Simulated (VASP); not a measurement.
# YIn (Fm-3m) in VASP: further runs

Runs on YIn. Level: r2SCAN. Tasks: relaxation of cell and atoms.

Everything below comes from runs of VASP 6.6.1. Logs are shortened: lines on timing, memory, paths and dates and some standing lists are left out, and cuts for length are marked.

### 1 The cell of the first run

The structure is cubic, space group Fm-3m (No. 225). Conventional cell: a = 5.950 Å, b = 5.950 Å, c = 5.950 Å, α = 90.00°, β = 90.00°, γ = 90.00°. Y (site symmetry m-3m) has 6 In at 2.98 Å within 3.9 Å. In (site symmetry m-3m) has 6 Y at 2.98 Å within 3.9 Å.

### 2 Relaxation of cell and atoms, r2SCAN

Input file POSCAR:

```
YIn
1.0
    0.0000000000      2.9750000000      2.9750000000
    2.9750000000      0.0000000000      2.9750000000
    2.9750000000      2.9750000000      0.0000000000
Y In
1 1
Direct
    0.0000000000      0.0000000000      0.0000000000
    0.5000000000      0.5000000000      0.5000000000
```

Input file INCAR.step1:

```
PREC = Accurate
ENCUT = 550
ISMEAR = -1
SIGMA = 0.1
LREAL = F
LASPH = T
NELM = 120
GGA = PE
ALGO = Normal
EDIFF = 1E-5
LWAVE = T
LCHARG = F
GGA_COMPAT = F
IBRION = 2
ISIF = 3
EDIFFG = -0.005
NELMIN = 4
NSW = 100
```

Input file INCAR.step2:

```
PREC = Accurate
ENCUT = 550
EDIFF = 1E-7
ISMEAR = -1
SIGMA = 0.1
LREAL = F
LASPH = T
NELM = 120
ALGO = Normal
ISIF = 3
LWAVE = F
LCHARG = F
METAGGA = R2SCAN
LMIXTAU = T
IBRION = 2
NSW = 80
EDIFFG = -0.03
ISTART = 1
GGA_COMPAT = F
NELMIN = 4
```

Input file KPOINTS:

```
regular mesh
0
Gamma
  7 7 7
```

Potentials or basis: VASP PAW PBE potentials, release 64 (Y_sv, In_d).

Run with:

```bash
$ cat potpaw_PBE.64/Y_sv/POTCAR potpaw_PBE.64/In_d/POTCAR > POTCAR
$ cp INCAR.step1 INCAR
$ mpirun -np 1 vasp_std > vasp.out
$ cp INCAR.step2 INCAR
$ mpirun -np 1 vasp_std > vasp.out
```

OUTCAR:

```text
PREC = Accurate
   ENCUT = 550
   EDIFF = 1E-7
   ISMEAR = -1
   LREAL = F
   LASPH = T
   NELM = 120
   ISIF = 3
   METAGGA = R2SCAN
   IBRION = 2
   NSW = 80
   EDIFFG = -0.03
   ISTART = 1
   NELMIN = 4

 ion  position               nearest neighbor table
   1  0.000  0.000  0.000-   2 2.98   2 2.98   2 2.98   2 2.98   2 2.98   2 2.98
   2  0.500  0.500  0.500-   1 2.98   1 2.98   1 2.98   1 2.98   1 2.98   1 2.98

  LATTYP: Found a face centered cubic cell.
 ALAT       =     5.9500000000

  Lattice vectors:

 A1 = (   0.0000000000,   2.9750000000,   2.9750000000)
 A2 = (   2.9750000000,   0.0000000000,   2.9750000000)
 A3 = (   2.9750000000,   2.9750000000,   0.0000000000)

Analysis of symmetry for initial positions (statically):
=====================================================================
 Subroutine PRICEL returns:
 Original cell was already a primitive cell.

 Routine SETGRP: Setting up the symmetry group for a
 face centered cubic supercell.

 Subroutine GETGRP returns: Found 48 space group operations
 (whereof 48 operations were pure point group operations)
 out of a pool of 48 trial point group operations.

The static configuration has the point symmetry O_h .

Analysis of symmetry for dynamics (positions and initial velocities):
=====================================================================
 Subroutine PRICEL returns:
 Original cell was already a primitive cell.

 Routine SETGRP: Setting up the symmetry group for a
 face centered cubic supercell.

 Subroutine GETGRP returns: Found 48 space group operations
 (whereof 48 operations were pure point group operations)
 out of a pool of 48 trial point group operations.

The dynamic configuration has the point symmetry O_h .

 Subroutine INISYM returns: Found 48 space group operations
 (whereof 48 operations are pure point group operations),
 and found     1 'primitive' translations

----------------------------------------------------------------------------------------

                                     Primitive cell

  volume of cell :      52.6612

  direct lattice vectors                    reciprocal lattice vectors
     0.000000000  2.975000000  2.975000000    -0.168067227  0.168067227  0.168067227
     2.975000000  0.000000000  2.975000000     0.168067227 -0.168067227  0.168067227
     2.975000000  2.975000000  0.000000000     0.168067227  0.168067227 -0.168067227

  length of vectors
     4.207285348  4.207285348  4.207285348     0.291100976  0.291100976  0.291100976
[... 79 lines left out ...]
   NSW    =     80    number of steps for IOM
   IBRION =      2    ionic relax: 0-MD 1-quasi-New 2-CG
   NFREE  =      1    steps in history (QN), initial steepest desc. (CG)
   ISIF   =      3    stress and relaxation
   ISYM   =      2    0-nonsym 1-usesym 2-fastsym
   POTIM  = 0.5000    time-step for ionic-motion
   TEBEG  =    0.0;   TEEND  =   0.0 temperature during run
   PSTRESS=    0.0 pullay stress
   NELECT =      24.0000    total number of electrons
   NUPDOWN=      -1.0000    fix difference up-down
   EMIN   =  10.00;   EMAX   =-10.00  energy-range for DOS
   EFERMI =   0.00;   METHOD = LEGACY
   ISMEAR =    -1;   SIGMA  =   0.10  broadening in eV -4-tet -1-fermi 0-gaus
   EFERMI_NEDOS =   21; number of points for ismear=-14 and -15
   IALGO  =     38    algorithm
   IMIX   =      4    mixing-type and parameters
     AMIX     =   0.40;   BMIX     =  1.00
     AMIX_MAG =   1.60;   BMIX_MAG =  1.00
  volume/ion in A,a.u.               =      26.33       177.69
  Fermi-wavevector in a.u.,A,eV,Ry     =   1.259839  2.380750 21.595079  1.587194
  Thomas-Fermi vector in A             =   2.393378
   LORBIT       =      0    0 simple, 1 ext, 2 COOP (PROOUT), +10 PAW based schemes
   METAGGA = R2SCAN    functional components
   LHFCALC =     F    Hartree Fock is set to
   AEXX    =    0.0000 exact exchange contribution
   IVDW    =     0    specifies the selected vdW correction
   LEPSILON=     F    determine dielectric tensor
   LRPA    =     F    only Hartree local field effects (RPA)
 conjugate gradient relaxation of ions
 non-spin polarized calculation
  energy-cutoff  :      550.00
  volume of cell :       52.66
 maximum number of plane-waves:      1553
   NGX = 17   NGY = 17   NGZ = 17

--------------------------------------- Ionic step        1  -------------------------------------------

 number of electron      24.0000004 magnetization

 Free energy of the ion-electron system (eV)
  ---------------------------------------------------
  ext. energy  EPLUGINS =         0.00000000
  ---------------------------------------------------
  free energy    TOTEN  =       -43.14376408 eV

  energy without entropy =      -43.05949350  energy(sigma->0) =      -43.10162879

------------------------ aborting loop because EDIFF is reached ----------------------------------------

  FORCE on cell =-STRESS in cart. coord.  units (eV):
  Direction    XX          YY          ZZ          XY          YZ          ZX
  --------------------------------------------------------------------------------------
  -------------------------------------------------------------------------------------
  Total        3.1429803      3.1429803      3.1429803      0.0000000     -0.0000000      0.0000000
  in kB       95.6227742     95.6227742     95.6227742      0.0000000     -0.0000000      0.0000000
  external PRESSURE =      95.6227742 kB  Pullay stress =       0.0000000 kB
[... 23 lines left out ...]
--------------------------------------- Ionic step        2  -------------------------------------------

 number of electron      23.9999991 magnetization

 E-fermi :   3.8906     XC(G=0):  -9.9738

 val. band max:        3.8692005847   @ k =  -0.4286   0.2857   0.1429
 cond. band min:       3.9035464753   @ k =  -0.2857   0.2857   0.0000
 fundamental gap:      0.0343458906
 Fermi energy:         3.8906447869

 k-point     1 :       0.0000    0.0000    0.0000
  band No.  band energies     occupation
      1     -40.7818      2.00000
      2     -20.0555      2.00000
      3     -20.0555      2.00000
      4     -20.0555      2.00000
      5     -10.6959      2.00000
      6     -10.6959      2.00000
[... 404 lines left out ...]
--------------------------------------- Ionic step        3  -------------------------------------------

 number of electron      24.0000009 magnetization

 Free energy of the ion-electron system (eV)
  ---------------------------------------------------
  ext. energy  EPLUGINS =         0.00000000
  ---------------------------------------------------
  free energy    TOTEN  =       -43.35922549 eV

  energy without entropy =      -43.26270666  energy(sigma->0) =      -43.31096608

 E-fermi :   4.3997     XC(G=0): -10.3177

 val. band max:        4.3831827654   @ k =  -0.4286   0.2857   0.1429
 cond. band min:       4.4105162603   @ k =  -0.2857   0.2857   0.0000
 fundamental gap:      0.0273334949
 Fermi energy:         4.3996790423

 k-point     1 :       0.0000    0.0000    0.0000
  band No.  band energies     occupation
      1     -40.0039      2.00000
      2     -19.2981      2.00000
      3     -19.2981      2.00000
      4     -19.2981      2.00000
      5     -10.2523      2.00000
      6     -10.2523      2.00000
[... 398 lines left out ...]
  FREE ENERGIE OF THE ION-ELECTRON SYSTEM (eV)
  ---------------------------------------------------
  free  energy   TOTEN  =       -43.3592254902 eV

  energy  without entropy=      -43.2627066621  energy(sigma->0) =      -43.31096608

 reached required accuracy - stopping structural energy minimisation
```

OUTCAR.step1:

```text
PREC = Accurate
   ENCUT = 550
   ISMEAR = -1
   LREAL = F
   LASPH = T
   NELM = 120
   GGA = PE
   EDIFF = 1E-5
   IBRION = 2
   ISIF = 3
   EDIFFG = -0.005
   NELMIN = 4
   NSW = 100

 ion  position               nearest neighbor table
[... 1141 lines left out ...]
  free energy    TOTEN  =        -9.29845203 eV

  energy without entropy =       -9.19529785  energy(sigma->0) =       -9.24687494

 E-fermi :   4.3445     XC(G=0):  -9.5661

 val. band max:        4.3389942922   @ k =  -0.4286   0.2857   0.1429
 cond. band min:       4.3619944506   @ k =  -0.2857   0.2857   0.0000
 fundamental gap:      0.0230001584
 Fermi energy:         4.3444951461
[... 407 lines left out ...]
  FREE ENERGIE OF THE ION-ELECTRON SYSTEM (eV)
  ---------------------------------------------------
  free  energy   TOTEN  =        -9.2984520308 eV

  energy  without entropy=       -9.1952978465  energy(sigma->0) =       -9.24687494

 reached required accuracy - stopping structural energy minimisation
```

Run time: 6.3 min. Hardware: 1 thread of AMD EPYC 7R13 (Zen 3), shared host; peak memory 0.19 GiB.

What came out:

| Item | Value |
| --- | --- |
| Free energy | -43.3592 eV |
| Relaxed volume | 30.41 Å³/atom |
| Relaxed cell | a = 4.414 Å, b = 4.414 Å, c = 4.414 Å, α = 60.00°, β = 60.00°, γ = 60.00° |
| Space group after relaxing (to 0.1 Å) | Fm-3m (No. 225) |
| Energy gained by relaxing | 107.7 meV/atom |
| Ionic steps | 3 |
| Pressure after relaxing | 0.1 GPa |
| Band gap on the k mesh | zero (bands 12 and 13 overlap by 1.96 eV) |

The path:
```csv
step,energy change (eV),largest force (eV/Å),pressure (GPa),volume (Å³)
1,0.0000,0.0000,9.56,52.66
2,-0.1661,0.0000,-3.14,65.57
3,-0.2155,0.0000,0.06,60.82
```

Final structure:
```
CELL_PARAMETERS angstrom
0.00000 3.12125 3.12125
3.12125 0.00000 3.12125
3.12125 3.12125 0.00000
ATOMIC_POSITIONS crystal
Y 0.00000 0.00000 0.00000
In 0.50000 0.50000 0.50000
```

Levels at points of the mesh, in eV from the Fermi level:
```csv
k point,band 8,band 9,band 10,band 11,band 12,band 13,band 14,band 15,band 16
"(0.00, 0.00, 0.00)",-14.56,-14.56,-7.42,1.77,1.77,1.77,2.51,2.51,3.75
```

Caveat: the volume moved by over 15 % at a fixed basis, so the end points are rough; the PAW data sets were made with another functional, which shifts forces and pressure a little; spin-orbit coupling is left out, which moves the levels of the heavy elements.

(Part 1 of 2 ends here.)

The gap in the log of VASP goes by the Fermi energy; the results here count the filled bands.